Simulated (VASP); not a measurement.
Output of a VASP run:

### OUTCAR
```
 ion  position               nearest neighbor table
   1  0.000  0.000  0.000-   2 2.92   3 2.92   3 2.92   2 2.92   3 2.92   2 2.92
   2  0.333  0.667  0.249-   1 2.92   1 2.92   1 2.92
   3  0.667  0.333  0.751-   1 2.92   1 2.92   1 2.92
  LATTYP: Found a hexagonal cell.
 ALAT       =     4.1424800739
 C/A-ratio  =     1.6179244994
 Subroutine PRICEL returns:
 Original cell was already a primitive cell.
 Subroutine GETGRP returns: Found 12 space group operations
The static configuration has the point symmetry D_3d.
The dynamic configuration has the point symmetry D_3d.
 Subroutine INISYM returns: Found 12 space group operations
 Subroutine IBZKPT returns following result:
 Found     17 irreducible k-points:

 Following reciprocal coordinates:
            Coordinates               Weight
  0.000000  0.000000  0.000000      1.000000
  0.166667 -0.000000  0.000000      6.000000
  0.333333  0.000000  0.000000      6.000000
  0.500000 -0.000000  0.000000      3.000000
  0.166667  0.166667  0.000000      6.000000
  0.333333  0.166667  0.000000     12.000000
  0.333333  0.333333  0.000000      2.000000
  0.000000  0.000000  0.333333      2.000000
  0.166667 -0.000000  0.333333      6.000000
 -0.000000  0.166667  0.333333      6.000000
  0.333333  0.000000  0.333333      6.000000
  0.000000  0.333333  0.333333      6.000000
  0.500000 -0.000000  0.333333      6.000000
  0.166667  0.166667  0.333333     12.000000
  0.333333  0.166667  0.333333     12.000000
 -0.166667  0.500000  0.333333     12.000000
  0.333333  0.333333  0.333333      4.000000
   k-points           NKPTS =     17   k-points in BZ     NKDIM =     17   number of bands    NBANDS=     17
   number of dos      NEDOS =    301   number of ions     NIONS =      3
   total plane-waves  NPLWV =  23040
   dimension x,y,z NGX =    24 NGY =   24 NGZ =   40
   dimension x,y,z NGXF=    48 NGYF=   48 NGZF=   80
   ions per type =               1   2
   PREC   = accura    normal or accurate (medium, high low for compatibility)
   ISTART =      0    job   : 0-new  1-cont  2-samecut
   ICHARG =      2    charge: 1-file 2-atom 10-const
   ISPIN  =      1    spin polarized calculation?
   LNONCOLLINEAR =      F non collinear calculations
   LSORBIT =      F    spin-orbit coupling
   INIWAV =      1    electr: 0-lowe 1-rand  2-diag
   ENCUT  =  300.0 eV  22.05 Ry    4.70 a.u.   5.85  5.85  9.47*2*pi/ulx,y,z
   NELM   =    100;   NELMIN=  2; NELMDL= -5     # of ELM steps
   EDIFF  = 0.1E-05   stopping-criterion for ELM
   LREAL  =      F    real-space projection
   NLSPLINE    = F    spline interpolate recip. space projectors
   LMAXMIX     =    4 max onsite mixed and CHGCAR
   VOSKOWN=      0    Vosko Wilk Nusair interpolation
   EDIFFG = 0.1E-04   stopping-criterion for IOM
   NSW    =      0    number of steps for IOM
   NBLOCK =      1;   KBLOCK =      1    inner block; outer block
   IBRION =     -1    ionic relax: 0-MD 1-quasi-New 2-CG
   NFREE  =      0    steps in history (QN), initial steepest desc. (CG)
   ISIF   =      2    stress and relaxation
   ISYM   =      2    0-nonsym 1-usesym 2-fastsym
   TEIN   =    0.0    initial temperature
   TEBEG  =    0.0;   TEEND  =   0.0 temperature during run
   SMASS  =  -3.00    Nose mass-parameter (am)
   PSTRESS=    0.0 pullay stress
   NELECT =      26.0000    total number of electrons
   EFERMI =   0.00;   METHOD = LEGACY
   ISMEAR =    -1;   SIGMA  =   0.05  broadening in eV -4-tet -1-fermi 0-gaus
   IALGO  =     38    algorithm
   LDIAG  =      T    sub-space diagonalisation (order eigenvalues)
   IMIX   =      4    mixing-type and parameters
     AMIX     =   0.40;   BMIX     =  1.00
     AMIX_MAG =   1.60;   BMIX_MAG =  1.00
     AMIN     =   0.10
   GGA     = PS    functional components
   VOSKOWN =     0    Vosko Wilk Nusair interpolation
   LHFCALC =     F    Hartree Fock is set to
   LHFONE  =     F    Hartree Fock one center treatment
   AEXX    =    0.0000 exact exchange contribution
...
```

File OSZICAR:
```
       N       E                     dE             d eps       ncg     rms          rms(c)
DAV:   1     0.118644480075E+03    0.11864E+03   -0.89336E+03   586   0.848E+02
DAV:   2    -0.904756421944E+00   -0.11955E+03   -0.11702E+03   733   0.228E+02
DAV:   3    -0.654230399354E+01   -0.56375E+01   -0.56281E+01   651   0.516E+01
DAV:   4    -0.663141931889E+01   -0.89115E-01   -0.89110E-01   911   0.599E+00
DAV:   5    -0.663163603565E+01   -0.21672E-03   -0.21672E-03   726   0.276E-01    0.828E+00
DAV:   6    -0.634635644843E+01    0.28528E+00   -0.67852E-01   613   0.968E+00    0.651E+00
DAV:   7    -0.632260804245E+01    0.23748E-01   -0.26365E-01   639   0.354E+00    0.194E+00
DAV:   8    -0.631930293885E+01    0.33051E-02   -0.42800E-02   607   0.245E+00    0.503E-01
DAV:   9    -0.631903724567E+01    0.26569E-03   -0.30101E-03   693   0.599E-01    0.189E-01
DAV:  10    -0.631903967550E+01   -0.24298E-05   -0.21643E-04   677   0.123E-01    0.418E-02
DAV:  11    -0.631904134605E+01   -0.16706E-05   -0.80089E-06   671   0.239E-02    0.148E-02
DAV:  12    -0.631904222091E+01   -0.87486E-06   -0.11216E-06   485   0.943E-03
   1 F= -.63190422E+01 E0= -.63190422E+01  d E =-.482210E-10
```

File OUTCAR:
```
------------------------ aborting loop because EDIFF is reached ----------------------------------------
  FORCE on cell =-STRESS in cart. coord.  units (eV):
  Direction    XX          YY          ZZ          XY          YZ          ZX
  --------------------------------------------------------------------------------------
  Total        1.6391621      1.6391622      1.6696319     -0.0000000     -0.0000000      0.0000000
  in kB       26.3670971     26.3670983     26.8572255     -0.0000000     -0.0000000      0.0000000
  external PRESSURE =      26.5304736 kB  Pullay stress =       0.0000000 kB
  volume of cell :       99.60
      direct lattice vectors                 reciprocal lattice vectors
     2.071240000 -3.587493000  0.000000000     0.241401286 -0.139373094  0.000000000
     2.071240000  3.587493000  0.000000000     0.241401286  0.139373094  0.000000000
     0.000000000  0.000000000  6.702220000     0.000000000  0.000000000  0.149204294
  FREE ENERGIE OF THE ION-ELECTRON SYSTEM (eV)
  ---------------------------------------------------
  free  energy   TOTEN  =        -6.3190422209 eV

  energy  without entropy=       -6.3190422209  energy(sigma->0) =       -6.31904222
```
(Selected blocks of OUTCAR.)

**POSCAR**
```
CdI2
1
    2.0712400000    -3.5874930000     0.0000000000
    2.0712400000     3.5874930000     0.0000000000
    0.0000000000     0.0000000000     6.7022200000
Cd I
1 2
Direct
  0.0000000000   0.0000000000   0.0000000000
  0.3333330000   0.6666670000   0.2490000000
  0.6666670000   0.3333330000   0.7510000000
```

Problem. Reconstruct the remaining input files.

Solution. One answer among several that fit: the input of the run itself, PBEsol GGA, plane waves, VASP's PBE PAW potentials (set 64).

INCAR:
```
! general
SYSTEM  = CdI2
PREC    = Accurate
ENCUT   = 300
LREAL   = .False.
LASPH   = .True.

! electronic loop
EDIFF   = 1E-6
NELM    = 100
ALGO    = Normal
LMAXMIX = 4

! smearing
ISMEAR  = -1
SIGMA   = 0.05

! functional
GGA     = PS

! ions
ISIF    = 2

! output
LWAVE   = .False.
LCHARG  = .False.
```

File KPOINTS:
```
Automatic mesh
0
G
  6 6 3
0 0 0
```

POTCAR, in this order: Cd I (PBE.64 set). Program: vasp_std.

At this cut-off the stress carries a Pulay error, which pulls relaxed volumes low.

The structure is a typed CdI2 crystal (P-3m1). The cell was not relaxed at this level.
